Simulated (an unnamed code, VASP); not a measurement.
# Te2Mo (2H MoTe2 monolayer) in two plane-wave programs, part 2 of 2

Aim: how closely do two programs agree when they are given the same cell, functional and k mesh? Of the first pair: The structure shown is the end of the unnamed-code relaxation below.

VASP 6.6.1 and the unnamed code.

So far. Step 4 (Differences): The largest component of a force difference here is 13 meV/Å. A gap on the mesh is an upper bound, since the band edges may lie between its points. Where the cell holds vacuum, a pressure given here is an average over it and none of the material.

## Step 6: VASP: single point, PBE, start cell, pair 2

Level of this step: PBE, no spin polarisation; plane waves and PAW (Mo_sv, Te) (VASP).

The same cell, functional, mesh and smearing now go to VASP, with its own data sets.

Contents of INCAR:

```
SYSTEM = Te2Mo
PREC = Accurate
ENCUT = 400
EDIFF = 1E-06
NELM = 120
ISMEAR = -1
SIGMA = 0.05
LREAL = .FALSE.
ALGO = Normal
GGA = PE
NBANDS = 19
LASPH = .TRUE.
LORBIT = 11
LWAVE = .FALSE.
LCHARG = .FALSE.
ISIF = 2
GGA_COMPAT = .FALSE.
EFERMI = MIDGAP
```

Contents of POSCAR:

```
Te2Mo
1.0
    3.7200800000      0.0000000000      0.0000000000
   -1.8600400000      3.2216840000      0.0000000000
    0.0000000000      0.0000000000     16.7800000000
Mo Te
1 2
Direct
    0.0000000000      0.0000000000      0.5000000000
    0.3333333333      0.6666666667      0.6126917163
    0.3333333333      0.6666666667      0.3873082837
```

Contents of KPOINTS:

```
Automatic mesh
0
Gamma
5 5 1
0 0 0
```

Potentials, in the order of the species: Mo_sv and Te (PBE family, release 64).

The run is started by

```console
$ mpirun -np 1 vasp_std
```

Numbers of over 12 decimals in the logs are rounded to 6 here.

Log:

```text
[... set-up lines as in an earlier step ...]
 entering main loop
       N       E                     dE             d eps       ncg     rms          rms(c)
DAV:   1     0.103476661592E+03    0.10348E+03   -0.11569E+04   270   0.863E+02
DAV:   2    -0.107590130906E+02   -0.11424E+03   -0.11177E+03   251   0.190E+02
DAV:   3    -0.183671063802E+02   -0.76081E+01   -0.75103E+01   257   0.402E+01
DAV:   4    -0.185395066232E+02   -0.17240E+00   -0.17215E+00   256   0.622E+00
[...]
DAV:  18    -0.176602894390E+02   -0.26410E-04   -0.83268E-07   181   0.283E-03    0.300E-03
DAV:  19    -0.176602967530E+02   -0.73140E-05   -0.29181E-07   173   0.154E-03    0.453E-04
DAV:  20    -0.176602973958E+02   -0.64282E-06   -0.25728E-08   139   0.569E-04
   1 F= -.17660297E+02 E0= -.17660295E+02  d E =-.562722E-05
```

Hardware: 1 MPI rank of Intel Xeon Platinum 8375C at 2.90GHz (Ice Lake), shared host.

From OUTCAR (step 6):

```text
  Total       -4.7727234     -4.7727240     -5.7840019      0.0000000      0.0000000      0.0000000
  in kB      -38.0232881    -38.0232932    -46.0799324      0.0000000      0.0000000      0.0000000
  external PRESSURE =     -40.7088379 kB  Pullay stress =       0.0000000 kB

 POSITION                                       TOTAL-FORCE (eV/Angst)
 -----------------------------------------------------------------------------------
      0.00000      0.00000      8.39000         0.000000      0.000000      0.000000
     -0.00000      2.14779     10.28097        -0.000000      0.000000     -1.501298
     -0.00000      2.14779      6.49903        -0.000000      0.000000      1.501298
 -----------------------------------------------------------------------------------
    total drift:                                0.000000      0.000003     -0.000000

  FREE ENERGIE OF THE ION-ELECTRON SYSTEM (eV)
  ---------------------------------------------------
  free  energy   TOTEN  =       -17.6602973958 eV

  energy  without entropy=      -17.6602917686  energy(sigma->0) =      -17.66029458

[... 3 further parts left out ...]
[key lines of the parts left out:]
E-fermi :   0.3985
```

## Step 7: Side by side

What differs besides the data sets and the points named for the pairs above, as far as they apply: the data sets hold 46 valence electrons in the unnamed code (on its default PAW (the set named soft_2) files) and 26 in VASP; the cutoff is 420 eV in the unnamed code and 400 eV in VASP. Total energies have different zeros and are not compared.

Forces (eV/Å; atoms numbered as in POSCAR):

```csv
atom,"unnamed code x, y, z","VASP x, y, z"
Mo1,"0.000, 0.000, 0.000","0.000, 0.000, 0.000"
Te2,"0.000, 0.000, -1.509","0.000, 0.000, -1.501"
Te3,"0.000, 0.000, 1.509","0.000, 0.000, 1.501"
```

The forces differ by 3.8 meV/Å r.m.s., which is 0.5 % of the r.m.s. force of 0.708 eV/Å (both taken over all components). Where the cell holds vacuum, a pressure given here is an average over it and none of the material.

## Step 8: unnamed code: relaxation, PBE

This run makes the geometry at which the two programs are then compared.

The structure compared here is the end of the unnamed-code relaxation.

This is the run of step 5 again, met here at its other cell.

## Step 9: VASP: single point, PBE, cell relaxed in part, pair 3

The same cell, functional, mesh and smearing now go to VASP, with its own data sets.

Edit INCAR of step 6 so:

```diff
@@ -2,3 +2,3 @@
 PREC = Accurate
-ENCUT = 400
+ENCUT = 500
 EDIFF = 1E-06
```

Contents of POSCAR:

```
Te2Mo
1.0
    3.5575030310      0.0000000000      0.0000000000
   -1.7787515155      3.0808879989      0.0000000000
    0.0000000000      0.0000000000     16.7800000000
Mo Te
1 2
Direct
    0.0000000000      0.0000000000      0.5000000000
    0.3333333333      0.6666666667      0.6076575196
    0.3333333333      0.6666666667      0.3923424804
```

KPOINTS is that of step 6.

The run is started by

```console
$ mpirun -np 1 vasp_std
```

Log:

```text
[... set-up lines as in an earlier step ...]
 entering main loop
       N       E                     dE             d eps       ncg     rms          rms(c)
DAV:   1     0.121325511030E+03    0.12133E+03   -0.13000E+04   270   0.104E+03
DAV:   2    -0.107193273720E+02   -0.13204E+03   -0.12900E+03   251   0.214E+02
DAV:   3    -0.185240420348E+02   -0.78047E+01   -0.77523E+01   257   0.438E+01
DAV:   4    -0.187025505214E+02   -0.17851E+00   -0.17802E+00   270   0.651E+00
[...]
DAV:  19    -0.180194914655E+02   -0.62375E-05   -0.18402E-07   163   0.146E-03    0.117E-03
DAV:  20    -0.180194940459E+02   -0.25804E-05   -0.12897E-07   154   0.992E-04    0.358E-04
DAV:  21    -0.180194941622E+02   -0.11631E-06   -0.49908E-09   125   0.302E-04
   1 F= -.18019494E+02 E0= -.18019494E+02  d E =-.615413E-06
```

From OUTCAR (step 9):

```text
  Total        0.0053968      0.0053968      0.0517319      0.0000000     -0.0000000      0.0000000
  in kB        0.0470151      0.0470151      0.4506675      0.0000000     -0.0000000      0.0000000
  external PRESSURE =       0.1815659 kB  Pullay stress =       0.0000000 kB

 POSITION                                       TOTAL-FORCE (eV/Angst)
 -----------------------------------------------------------------------------------
      0.00000      0.00000      8.39000         0.000000     -0.000000      0.000000
     -0.00000      2.05393     10.19649        -0.000000      0.000000      0.016595
     -0.00000      2.05393      6.58351        -0.000000      0.000000     -0.016595
 -----------------------------------------------------------------------------------
    total drift:                                0.000000     -0.000000     -0.000000

  FREE ENERGIE OF THE ION-ELECTRON SYSTEM (eV)
  ---------------------------------------------------
  free  energy   TOTEN  =       -18.0194941622 eV

  energy  without entropy=      -18.0194935468  energy(sigma->0) =      -18.01949385

[... 2 parts as in an earlier step ...]

[... 1 further part left out ...]
[key lines of the parts left out:]
E-fermi :   0.9065
```

## Step 10: Comparison

What differs besides the data sets and the points named for the pairs above, as far as they apply: the data sets hold 46 valence electrons in the unnamed code (on its default PAW (the set named soft_2) files) and 26 in VASP. Total energies have different zeros and are not compared.

The two programs side by side:

```csv
quantity,unnamed code,VASP,difference
pressure (GPa),0.01,0.02,-0.01
gap on the k mesh (eV),1.417,1.421,-0.004
```

The largest component of a force difference here is 13 meV/Å. A gap on the mesh is an upper bound, since the band edges may lie between its points. Where the cell holds vacuum, a pressure given here is an average over it and none of the material.

## Step 11: Outcome

- difference in gap on the k mesh (single point, PBE, cell relaxed in part, pair 1): -5.1e-4 eV
- r.m.s. force difference (single point, PBE, cell relaxed in part, pair 1): 6.2 meV/Å
- r.m.s. force difference (single point, PBE, start cell, pair 2): 0.54 % of the r.m.s. force
- difference in gap on the k mesh (single point, PBE, cell relaxed in part, pair 3): -0.0040 eV
- r.m.s. force difference (single point, PBE, cell relaxed in part, pair 3): 6.1 meV/Å

The r.m.s. force difference is 6.2 meV/Å (single point, PBE, cell relaxed in part, pair 1), within the 12 meV/Å picked in this series as the mark of a large difference. The data sets hold unlike numbers of valence electrons (46 in the unnamed code and 26 in VASP), so part of the differences may come from the potentials. Pairs 1 and 3 hold one cell, so they aren't independent. Such differences can come from data sets, numerical settings and the points named under the comparisons, not from the functional's error against experiment.

[Lines on the potential files, build, host, timing and source positions are cut from VASP's logs without a mark.]

[Logs are printed without paths, hosts, clocks, repeated set-up lines and the standing remarks that a program may print on its own settings, such as how far it seeks lower states.]

[Hosts, paths, dates, database ids (printed as entryN), source tags and the programs' standing remarks are cut or masked in the printed files.]

[VASP runs that did not converge can be left out without a line of their own.]
